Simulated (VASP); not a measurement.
A convergence study with VASP on ZrN (rock salt): a few settings are varied, all else stays as given below, so the limit is that of these other settings. The cell's lengths are 1 % over those of the tabulated start and one atom is moved, so it is off equilibrium.

```
ZrN
1.0
    0.00000     2.31290     2.31290
    2.31290     0.00000     2.31290
    2.31290     2.31290     0.00000
Zr N
1 1
Direct
  0.00000   0.00000   0.00000
  0.48690   0.51310   0.51310
```

Calculation: PBEsol GGA, VASP's PBE PAW potentials (set 64) (plane waves; VASP 6.6.1). The last row used: LREAL = Auto, 700 eV cut-off, 11×11×11 Γ-centred mesh, first-order Methfessel-Paxton smearing of 0.10 eV, potentials Zr_sv N.

| setting | E (eV/atom) | pressure (GPa) | plane waves |
|---|---|---|---|
| ENCUT = 400, LREAL = .FALSE., PREC = Normal | -10.7474 | -13.70 | 462 |
| ENCUT = 500, LREAL = .FALSE., PREC = Normal | -10.7443 | -10.92 | 639 |
| ENCUT = 600, LREAL = .FALSE., PREC = Normal | -10.7452 | -11.00 | 869 |
| ENCUT = 700, LREAL = .FALSE., PREC = Normal | -10.7471 | -10.98 | 1049 |
| ENCUT = 500, LREAL = .FALSE., PREC = Accurate | -10.7443 | -10.93 | 639 |
| ENCUT = 600, LREAL = .FALSE., PREC = Accurate | -10.7452 | -11.00 | 869 |
| ENCUT = 400, LREAL = Auto, PREC = Normal | -10.7474 | -13.69 | 462 |
| ENCUT = 500, LREAL = Auto, PREC = Normal | -10.7446 | -10.91 | 639 |
| ENCUT = 600, LREAL = Auto, PREC = Normal | -10.7456 | -11.12 | 869 |
| ENCUT = 700, LREAL = Auto, PREC = Normal | -10.7471 | -11.12 | 1049 |
| ENCUT = 400, LREAL = Auto, PREC = Accurate | -10.7459 | -13.76 | 462 |
| ENCUT = 500, LREAL = Auto, PREC = Accurate | -10.7444 | -10.93 | 639 |
| ENCUT = 600, LREAL = Auto, PREC = Accurate | -10.7453 | -10.99 | 869 |
| ENCUT = 700, LREAL = Auto, PREC = Accurate | -10.7474 | -10.98 | 1049 |

Left out are rungs that failed or repeat a setting and relaxations that didn't move; long series are thinned to 24 rows.

The compound is ZrN in the rock salt structure. The cell was not relaxed at this level, it is distorted from the ideal structure. The electron count is odd and the run is not spin-polarised, which forces a metal.
